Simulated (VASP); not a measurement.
Calculation: PBE GGA, VASP's PBE PAW potentials (set 64) (plane waves; VASP).

VASP ran on this input.

### KPOINTS
```
Automatic mesh
0
Gamma
14 14 2
0 0 0
```

### POSCAR
```
Ir, (111) planes slid
1
    2.7152900000     0.0000000000     0.0000000000
   -1.3576450000     2.3515100000     0.0000000000
    1.0182340000     0.5878780000    19.9532250000
Ir
9
Direct
 -0.0000500000  -0.0000250000   0.0001000000
  0.6110610000   0.3055310000   0.1112110000
  0.2221720000   0.6110860000   0.2223220000
  0.8332830000   0.9166420000   0.3334330000
  0.4443940000   0.2221970000   0.4445440000
  0.0555060000   0.5277530000   0.5556560000
  0.6666170000   0.8333080000   0.6667670000
  0.2777280000   0.1388640000   0.7778780000
 -0.1111610000   0.4444190000   0.8889890000
```

INCAR:
```
ALGO = Normal
EDIFF = 1E-5
EDIFFG = -0.03
ENCUT = 400
GGA = PE
IBRION = 2
ISIF = 2
ISMEAR = 1
LASPH = .True.
LCHARG = .False.
LMAXMIX = 6
LREAL = Auto
LWAVE = .True.
NELM = 100
NELMIN = 4
NSW = 0
PREC = Normal
SIGMA = 0.1
SYMPREC = 1E-4
SYSTEM = Ir, (111) planes slid
```

POTCAR, in this order: Ir (PBE.64 set). Program: vasp_std.

Output

**OSZICAR**
```
       N       E                     dE             d eps       ncg     rms          rms(c)
DAV:   1     0.800531299416E+03    0.80053E+03   -0.30288E+04 10960   0.137E+03
DAV:   2    -0.235545048988E+02   -0.82409E+03   -0.79515E+03 11048   0.481E+02
DAV:   3    -0.800006274552E+02   -0.56446E+02   -0.52629E+02 14928   0.118E+02
DAV:   4    -0.840678877128E+02   -0.40673E+01   -0.37706E+01 15656   0.281E+01
DAV:   5    -0.842202752914E+02   -0.15239E+00   -0.14965E+00 13584   0.445E+00    0.457E+01
DAV:   6    -0.802663409744E+02    0.39539E+01   -0.91843E+00 14576   0.213E+01    0.200E+01
DAV:   7    -0.132758809679E+03   -0.52492E+02   -0.25017E+02 21184   0.127E+02    0.760E+01
DAV:   8    -0.812416506109E+02    0.51517E+02   -0.69172E+01 20048   0.612E+01    0.236E+01
DAV:   9    -0.797473777372E+02    0.14943E+01   -0.33774E+01 17584   0.301E+01    0.898E+00
DAV:  10    -0.796479171821E+02    0.99461E-01   -0.10917E+01 17856   0.172E+01    0.784E+00
DAV:  11    -0.796050369109E+02    0.42880E-01   -0.13066E+00 16440   0.805E+00    0.624E+00
DAV:  12    -0.793868137817E+02    0.21822E+00   -0.54727E-01 17776   0.615E+00    0.407E+00
DAV:  13    -0.792764576419E+02    0.11036E+00   -0.35000E-01 19880   0.330E+00    0.207E+00
DAV:  14    -0.792714184845E+02    0.50392E-02   -0.34459E-02 16408   0.112E+00    0.181E+00
DAV:  15    -0.792656019026E+02    0.58166E-02   -0.10798E-02 17048   0.677E-01    0.135E+00
DAV:  16    -0.792598930452E+02    0.57089E-02   -0.22655E-02 19456   0.944E-01    0.793E-01
DAV:  17    -0.792606749984E+02   -0.78195E-03   -0.24111E-02 20768   0.953E-01    0.522E-01
DAV:  18    -0.792601488107E+02    0.52619E-03   -0.19673E-03 14056   0.322E-01    0.389E-01
DAV:  19    -0.792596945590E+02    0.45425E-03   -0.61201E-04 17880   0.158E-01    0.289E-01
DAV:  20    -0.792594744820E+02    0.22008E-03   -0.18768E-04 10928   0.902E-02    0.232E-01
DAV:  21    -0.792593293228E+02    0.14516E-03   -0.17083E-04 13080   0.678E-02    0.171E-01
DAV:  22    -0.792592151132E+02    0.11421E-03   -0.21555E-04 10560   0.825E-02    0.715E-02
DAV:  23    -0.792592171808E+02   -0.20676E-05   -0.25298E-05  7920   0.354E-02
   1 F= -.79259217E+02 E0= -.79258825E+02  d E =-.117627E-02
```

**OUTCAR**
```
------------------------ aborting loop because EDIFF is reached ----------------------------------------
  FORCE on cell =-STRESS in cart. coord.  units (eV):
  Direction    XX          YY          ZZ          XY          YZ          ZX
  --------------------------------------------------------------------------------------
  Total        8.1232691      7.8679472      8.5432602      0.2211145      0.1747019      0.3025929
  in kB      102.1563279     98.9454598    107.4380368      2.7806847      2.1970104      3.8053370
  external PRESSURE =     102.8466082 kB  Pullay stress =       0.0000000 kB
  volume of cell :      127.40
      direct lattice vectors                 reciprocal lattice vectors
     2.715290000  0.000000000  0.000000000     0.368284787  0.212629332 -0.025058616
    -1.357645000  2.351510000  0.000000000     0.000000000  0.425258664 -0.012529314
     1.018234000  0.587878000 19.953225000     0.000000000  0.000000000  0.050117212
 POSITION                                       TOTAL-FORCE (eV/Angst)
 -----------------------------------------------------------------------------------
      1.35765      2.35151      0.00200         0.422491      0.243925      0.696345
      1.35764      0.78384      2.21902        -0.104330     -0.060235      0.040946
     -0.00000      1.56767      4.43604        -0.006786     -0.003918     -0.059328
      1.35764      2.35151      6.65306         0.010354      0.005978     -0.015113
      1.35764      0.78384      8.87009        -0.000000      0.000000      0.000000
      0.00000      1.56767     11.08713        -0.010354     -0.005978      0.015113
      1.35765      2.35151     13.30415         0.006786      0.003918      0.059328
      1.35765      0.78384     15.52117         0.104330      0.060235     -0.040946
      2.71529      1.56767     17.73820        -0.422491     -0.243925     -0.696345
 -----------------------------------------------------------------------------------
    total drift:                                0.000307      0.000171      0.000449
  FREE ENERGIE OF THE ION-ELECTRON SYSTEM (eV)
  ---------------------------------------------------
  free  energy   TOTEN  =       -79.2592171808 eV

  energy  without entropy=      -79.2580409143  energy(sigma->0) =      -79.25882509
```
(Selected blocks of OUTCAR.)

The cell is a supercell, built from Ir (fcc). VASP warned that the highest band is occupied, so more bands are needed.
